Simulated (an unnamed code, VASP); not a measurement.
# AlN: VASP beside the unnamed code, part 2 of 2

Aim: how closely do two programs agree when they are given the same cell, functional and k mesh? Of the first pair: The structure shown is the start of the unnamed-code relaxation below; VASP solves that cell, so the two are compared at the walk's first step.

VASP 6.6.1 and the unnamed code.

So far: The structure; the unnamed code: relaxation, r2SCAN; VASP: single point, r2SCAN, start cell, pair 1.

## 3. VASP: single point, r2SCAN, start cell, pair 1 (continued)

Level of this step: r2SCAN; plane waves and PAW (Al, N) (VASP).

Numbers of over 12 decimals in the logs are rounded to 6 here.

Parts of OUTCAR (step 3):

```text
ion  position               nearest neighbor table
   1  0.333  0.667  0.000-   3 1.90   4 1.92   4 1.92   4 1.92   2 3.09   2 3.09   2 3.09   2 3.09
                             2 3.09   2 3.09
   2  0.667  0.333  0.500-   4 1.90   3 1.92   3 1.92   3 1.92   1 3.09   1 3.09   1 3.09   1 3.09
                             1 3.09   1 3.09
   3  0.333  0.667  0.382-   1 1.90   2 1.92   2 1.92   2 1.92
   4  0.667  0.333  0.882-   2 1.90   1 1.92   1 1.92   1 1.92

  LATTYP: Found a hexagonal cell.
 ALAT       =     3.1750000000
 C/A-ratio  =     1.5651902362

 Subroutine GETGRP returns: Found 12 space group operations
 (whereof  6 operations were pure point group operations)

The static configuration has the point symmetry C_3v.
 The point group associated with its full space group is C_6v.

 Found     40 irreducible k-points:

   k-points           NKPTS =     40   k-points in BZ     NKDIM =     40   number of bands    NBANDS=     14

   dimension x,y,z NGX =    28 NGY =   28 NGZ =   40
   dimension x,y,z NGXF=    56 NGYF=   56 NGZF=   80

   ENCUT  =  580.0 eV  42.63 Ry    6.53 a.u.   6.23  6.23  9.76*2*pi/ulx,y,z

   NELECT =      16.0000    total number of electrons

 k-points in reciprocal lattice and weights: Automatic mesh
   0.00000000  0.00000000  0.00000000       0.003
   0.12500000 -0.00000000  0.00000000       0.016
   0.25000000 -0.00000000  0.00000000       0.016
   0.37500000  0.00000000  0.00000000       0.016
   0.50000000 -0.00000000  0.00000000       0.008
   0.12500000  0.12500000  0.00000000       0.016
   0.25000000  0.12500000  0.00000000       0.031
   0.37500000  0.12500000  0.00000000       0.031
   0.25000000  0.25000000  0.00000000       0.016
[...]
0.25000000  0.25000000  0.50000000       0.016
   0.37500000  0.25000000  0.50000000       0.016

 average (electrostatic) potential at core
       1 -75.1070       2 -75.1070       3 -63.1844       4 -63.1844

 E-fermi :   7.8403

 k-point     1 :       0.0000    0.0000    0.0000
  band No.  band energies     occupation
    ...
      4       4.5712      2.00000
      5       4.5712      2.00000
      6       5.2903      2.00000
      7       5.2903      2.00000
      8       5.6045      2.00000
      9      10.0761      0.00000
     10      12.4702      0.00000
     11      16.9033      0.00000
     12      17.0408      0.00000
     13      17.0408      0.00000
    ...

 k-point     2 :       0.1250   -0.0000    0.0000
  band No.  band energies     occupation
    ...
      4       3.7431      2.00000
      5       4.3323      2.00000
      6       4.4894      2.00000
      7       5.2596      2.00000
      8       5.5024      2.00000
      9      10.9312      0.00000
     10      13.2072      0.00000
     11      15.9473      0.00000
     12      16.1098      0.00000
     13      17.6076      0.00000
    ...

 k-point     3 :       0.2500   -0.0000    0.0000
  band No.  band energies     occupation
    ...
      4       2.0914      2.00000
      5       3.1050      2.00000
      6       3.8725      2.00000
      7       5.1116      2.00000
      8       5.1276      2.00000
      9      12.1679      0.00000
     10      13.5721      0.00000
     11      14.2516      0.00000
     12      15.9901      0.00000
     13      17.7223      0.00000
    ...

  Total       -3.1390989     -3.1390997     -0.6314937      0.0000000      0.0000000      0.0000000
  in kB     -115.9275285   -115.9275574    -23.3211853      0.0000000      0.0000000      0.0000000
  external PRESSURE =     -85.0587570 kB  Pullay stress =       0.0000000 kB

  energy-cutoff  :      580.00
  volume of cell :       43.38
      direct lattice vectors                 reciprocal lattice vectors
     3.175000000  0.000000000  0.000000000     0.314960630  0.181842582  0.000000000
    -1.587500000  2.749631000  0.000000000     0.000000000  0.363685164  0.000000000
     0.000000000  0.000000000  4.969479000     0.000000000  0.000000000  0.201228338

 POSITION                                       TOTAL-FORCE (eV/Angst)
 -----------------------------------------------------------------------------------
      0.00000      1.83309      0.00000        -0.000000      0.000000     -0.204656
      1.58750      0.91654      2.48474        -0.000000     -0.000000     -0.204656
      0.00000      1.83309      1.89834         0.000000      0.000000      0.204656
      1.58750      0.91654      4.38308        -0.000000     -0.000000      0.204656
 -----------------------------------------------------------------------------------
    total drift:                                0.000000     -0.000221     -0.020104

  FREE ENERGIE OF THE ION-ELECTRON SYSTEM (eV)
  ---------------------------------------------------
  free  energy   TOTEN  =       -38.3863834547 eV

  energy  without entropy=      -38.3863834547  energy(sigma->0) =      -38.38638345

 total charge
# of ion       s       p       d       tot
------------------------------------------
    1        0.359   0.426   0.000   0.785
    2        0.359   0.426   0.000   0.785
    3        1.225   2.641   0.000   3.866
    4        1.225   2.641   0.000   3.866
--------------------------------------------------
tot          3.169   6.135   0.000   9.303

[... 3 further parts left out ...]
```

The run ends at a pressure of -8.51 GPa, with forces up to 0.20 eV/Å.

## 4. Side by side

Known differences besides the potentials themselves: VASP keeps PBE cores, the unnamed code makes them for the functional; fixed occupations in the unnamed code, narrow Gaussian smearing in VASP; the cutoff is 500 eV in the unnamed code and 580 eV in VASP. Total energies have different zeros and are not compared.

Forces (eV/Å; atoms numbered as in POSCAR):

| atom | unnamed code x, y, z | VASP x, y, z |
| --- | --- | --- |
| Al1 | 0.000, 0.000, -0.200 | 0.000, 0.000, -0.205 |
| Al2 | 0.000, 0.000, -0.200 | 0.000, 0.000, -0.205 |
| N3 | 0.000, 0.000, 0.200 | 0.000, 0.000, 0.205 |
| N4 | 0.000, 0.000, 0.200 | 0.000, 0.000, 0.205 |

The forces differ by 2.8 meV/Å r.m.s., which is 2.4 % of the r.m.s. force of 0.118 eV/Å (both taken over all components).

## 5. The unnamed code: relaxation, r2SCAN

This run makes the geometry at which the two programs are then compared. The cell compared in this pair holds 42.91 Å³, against 43.38 Å³ for the pair before.

The structure compared here is the end of the unnamed-code relaxation.

This is the run of step 2 again, met here at its other cell.

## 6. VASP: single point, r2SCAN, cell relaxed in part, pair 2

The same cell, functional and mesh now go to VASP, with its own data sets.

Input file INCAR:

```
SYSTEM = AlN
PREC = Accurate
ENCUT = 660
EDIFF = 1E-06
NELM = 120
ISMEAR = 0
SIGMA = 0.01
LREAL = .FALSE.
ALGO = Normal
METAGGA = R2SCAN
LASPH = .TRUE.
NBANDS = 14
LORBIT = 11
LWAVE = .FALSE.
LCHARG = .FALSE.
ISIF = 2
GGA_COMPAT = .FALSE.
EFERMI = MIDGAP
LMIXTAU = .TRUE.
KPAR = 2
```

Input file POSCAR:

```
AlN
1.0
    3.1750000000      0.0000000000      0.0000000000
   -1.5875000000      2.7496306570      0.0000000000
    0.0000000000      0.0000000000      4.9150444451
Al N
2 2
Direct
    0.3333333333      0.6666666667      0.9972002457
    0.6666666667      0.3333333333      0.4972002457
    0.3333333333      0.6666666667      0.3847997543
    0.6666666667      0.3333333333      0.8847997543
```

Input file KPOINTS:

```
Automatic mesh
0
Gamma
8 8 6
0 0 0
```

The projector-augmented-wave data sets are Al and N (PBE family, release 64).

Command:

```sh
$ mpirun -np 2 vasp_std
```

The program printed:

```text
[banner, memory and clock lines left out]
running    2 mpi-ranks, on    1 nodes
[...]
[... a notice as in an earlier step ...]

 LDA part: xc-table for (None), standard interpolation
 POSCAR, INCAR and KPOINTS ok, starting setup
[...]
entering main loop
       N       E                     dE             d eps       ncg     rms          rms(c)
DAV:   1     0.485535434946E+02    0.48554E+02   -0.89044E+03  1120   0.129E+03
DAV:   2    -0.419189070667E+02   -0.90472E+02   -0.82488E+02  1564   0.250E+02
DAV:   3    -0.469500534609E+02   -0.50311E+01   -0.50084E+01  1546   0.615E+01
DAV:   4    -0.469934778845E+02   -0.43424E-01   -0.43417E-01  1222   0.661E+00
[...]
DAV:  19    -0.383938959184E+02    0.78309E-05   -0.19240E-06  1110   0.204E-02    0.532E-03
DAV:  20    -0.383939007484E+02   -0.48300E-05   -0.12300E-06   914   0.155E-02    0.665E-04
DAV:  21    -0.383938999596E+02    0.78882E-06   -0.12791E-07   656   0.355E-03
   1 F= -.38393900E+02 E0= -.38393900E+02  d E =0.000000E+00
```

OUTCAR, selected parts (step 6):

```text
  Total       -2.7338684     -2.7338684     -0.0822812      0.0000000      0.0000000     -0.0000000
  in kB     -102.0804684   -102.0804684     -3.0723135      0.0000000      0.0000000     -0.0000000
  external PRESSURE =     -69.0777501 kB  Pullay stress =       0.0000000 kB

 POSITION                                       TOTAL-FORCE (eV/Angst)
 -----------------------------------------------------------------------------------
     -0.00000      1.83309      4.90128         0.000000      0.000000      0.000537
      1.58750      0.91654      2.44376         0.000000     -0.000000      0.000537
     -0.00000      1.83309      1.89131        -0.000000      0.000000     -0.000537
      1.58750      0.91654      4.34883         0.000000      0.000000     -0.000537
 -----------------------------------------------------------------------------------
    total drift:                               -0.000000      0.000000      0.013070

  FREE ENERGIE OF THE ION-ELECTRON SYSTEM (eV)
  ---------------------------------------------------
  free  energy   TOTEN  =       -38.3938999596 eV

  energy  without entropy=      -38.3938999596  energy(sigma->0) =      -38.39389996

[... 1 part as in an earlier step ...]

[... 2 further parts left out ...]
[key lines of the parts left out:]
E-fermi :   8.0588
```

The run ends at a pressure of -6.91 GPa, with forces up to 5.4e-4 eV/Å.

## 7. Side by side

What differs besides the data sets and the points named for the pairs above, as far as they apply: the cutoff is 500 eV in the unnamed code and 660 eV in VASP; the unnamed code's pressure holds a Pulay correction, VASP's none. Total energies have different zeros and are not compared.

The two programs side by side:

| quantity | unnamed code | VASP | difference |
| --- | --- | --- | --- |
| pressure (GPa) | -6.54 | -6.91 | +0.37 |
| gap on the k mesh (eV) | 4.413 | 4.450 | -0.036 |

A gap on the mesh is an upper bound, since the band edges may lie between its points.

## 8. Summary of results

```yaml
r_m_s_force_difference_single_point_r2scan_start_cell_pair_1: 2.8 meV/Å
difference_in_gap_on_the_k_mesh_single_point_r2scan_cell_relaxed_in_part_pair_2: -0.036 eV
```

The difference in gap on the k mesh is -0.036 eV (single point, r2SCAN, cell relaxed in part, pair 2), within the 0.08 eV picked in this series as the mark of a large difference. Such differences can come from data sets, numerical settings and the points named under the comparisons, not from the functional's error against experiment.

[Lines on the potential files, build, host, timing and source positions are cut from VASP's logs without a mark.]

[Logs are printed without paths, hosts, clocks, repeated set-up lines and the standing remarks that a program may print on its own settings, such as how far it seeks lower states.]

[Hosts, paths, dates, database ids (printed as entryN), source tags and the programs' standing remarks are cut or masked in the printed files.]

[VASP runs that did not converge can be left out without a line of their own.]
